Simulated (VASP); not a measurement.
Output of a VASP run:

File OSZICAR:
```
       N       E                     dE             d eps       ncg     rms          rms(c)
DAV:   1     0.303156169180E+03    0.30316E+03   -0.29558E+04   660   0.167E+03
DAV:   2    -0.951961193021E+02   -0.39835E+03   -0.38603E+03   733   0.369E+02
DAV:   3    -0.119411703682E+03   -0.24216E+02   -0.23837E+02   743   0.877E+01
DAV:   4    -0.119785751888E+03   -0.37405E+00   -0.37332E+00   733   0.112E+01
DAV:   5    -0.119789776591E+03   -0.40247E-02   -0.40225E-02   769   0.115E+00    0.212E+01
DAV:   6    -0.101243257425E+03    0.18547E+02   -0.33678E+01   799   0.511E+01    0.170E+01
DAV:   7    -0.979209512979E+02    0.33223E+01   -0.27086E+00   660   0.136E+01    0.102E+01
DAV:   8    -0.100197534413E+03   -0.22766E+01   -0.23627E+00   660   0.128E+01    0.291E+00
DAV:   9    -0.983460849720E+02    0.18514E+01   -0.94215E-01   660   0.742E+00    0.989E-01
DAV:  10    -0.983357400833E+02    0.10345E-01   -0.63516E-02   761   0.226E+00    0.410E-01
DAV:  11    -0.982212080621E+02    0.11453E+00   -0.65701E-02   660   0.171E+00    0.403E-01
DAV:  12    -0.983135132472E+02   -0.92305E-01   -0.47206E-02   668   0.177E+00    0.721E-02
DAV:  13    -0.983465945887E+02   -0.33081E-01   -0.23238E-02   660   0.126E+00    0.196E-01
DAV:  14    -0.983478807690E+02   -0.12862E-02   -0.13344E-03   680   0.265E-01    0.852E-02
DAV:  15    -0.983478190764E+02    0.61693E-04   -0.40013E-05   702   0.486E-02    0.897E-02
DAV:  16    -0.983477180750E+02    0.10100E-03   -0.12113E-04   774   0.847E-02    0.709E-02
DAV:  17    -0.983487640205E+02   -0.10459E-02   -0.97564E-04   670   0.186E-01    0.300E-02
DAV:  18    -0.983487571434E+02    0.68771E-05   -0.25363E-05   695   0.393E-02    0.370E-02
DAV:  19    -0.983487554069E+02    0.17365E-05   -0.50448E-07   461   0.434E-03    0.383E-02
DAV:  20    -0.983487682985E+02   -0.12892E-04   -0.38276E-05   695   0.344E-02    0.164E-02
DAV:  21    -0.983487723423E+02   -0.40438E-05   -0.95118E-06   631   0.197E-02    0.364E-03
DAV:  22    -0.983487742305E+02   -0.18882E-05   -0.60861E-07   408   0.815E-03    0.405E-03
DAV:  23    -0.983487779337E+02   -0.37031E-05   -0.29648E-06   542   0.117E-02    0.736E-03
DAV:  24    -0.983487775188E+02    0.41484E-06   -0.15960E-06   373   0.796E-03
   1 F= -.98348778E+02 E0= -.98348775E+02  d E =-.983488E+02
```

**OUTCAR**
```
------------------------ aborting loop because EDIFF is reached ----------------------------------------
  FORCE on cell =-STRESS in cart. coord.  units (eV):
  Direction    XX          YY          ZZ          XY          YZ          ZX
  --------------------------------------------------------------------------------------
  Total        0.0306428      0.0306428      0.0306428     -0.0000000     -0.0000000      0.0000000
  in kB        0.4569479      0.4569479      0.4569479     -0.0000000     -0.0000000      0.0000000
  external PRESSURE =       0.4569479 kB  Pullay stress =       0.0000000 kB
  volume of cell :      107.44
      direct lattice vectors                 reciprocal lattice vectors
     4.753979572  0.000000000  0.000000000     0.210350084  0.000000000  0.000000000
     0.000000000  4.753979572  0.000000000     0.000000000  0.210350084  0.000000000
     0.000000000  0.000000000  4.753979572     0.000000000  0.000000000  0.210350084
 POSITION                                       TOTAL-FORCE (eV/Angst)
 -----------------------------------------------------------------------------------
      3.56548      1.18849      3.56548        -0.000000     -0.000000     -0.000000
      1.18849      3.56548      3.56548         0.000000      0.000000     -0.000000
      3.56548      3.56548      1.18849         0.000000     -0.000000      0.000000
      1.18849      1.18849      1.18849        -0.000000      0.000000     -0.000000
      0.00000      0.00000      0.00000         0.000000     -0.000000      0.000000
      2.37699      2.37699      2.37699         0.000000     -0.000000      0.000000
 -----------------------------------------------------------------------------------
    total drift:                                0.000000      0.000000      0.000000
  FREE ENERGIE OF THE ION-ELECTRON SYSTEM (eV)
  ---------------------------------------------------
  free  energy   TOTEN  =       -98.3487775188 eV

  energy  without entropy=      -98.3487724347  energy(sigma->0) =      -98.34877498

 reached required accuracy - stopping structural energy minimisation
```
(Selected blocks of OUTCAR.)

POSCAR:
```
Ag2O
1
    4.7539795722     0.0000000000     0.0000000000
   -0.0000000000     4.7539795722    -0.0000000000
   -0.0000000000    -0.0000000000     4.7539795722
Ag O
4 2
Direct
  0.7500000000   0.2500000000   0.7500000000
  0.2500000000   0.7500000000   0.7500000000
  0.7500000000   0.7500000000   0.2500000000
  0.2500000000   0.2500000000   0.2500000000
  0.0000000000   0.0000000000   0.0000000000
  0.5000000000   0.5000000000   0.5000000000
```

Task: Write an INCAR and KPOINTS that could have produced this output.

Result: One answer among several that fit: the input of the run itself, r2SCAN meta-GGA, plane waves, VASP's PBE PAW potentials (set 64).

### KPOINTS
```
K-points
0
Gamma
  4 4 4
0 0 0
```

### INCAR
```
# general
SYSTEM  = Ag2O
PREC    = Accurate
ENCUT   = 520
LREAL   = .False.
LASPH   = .True.

# electronic loop
EDIFF   = 1E-6
NELM    = 100
ALGO    = Normal
LMAXMIX = 4
LMIXTAU = .True.

# smearing
ISMEAR  = 0
SIGMA   = 0.05

# functional
METAGGA = R2SCAN

# ions
IBRION  = 2
NSW     = 60
ISIF    = 3
EDIFFG  = -0.02

# output
LWAVE   = .False.
LCHARG  = .False.
```

POTCAR, in this order: Ag O (PBE.64 set). Program: vasp_std.

The compound is Ag2O in the cuprite structure. It was relaxed first. The start is the result of an earlier pass.
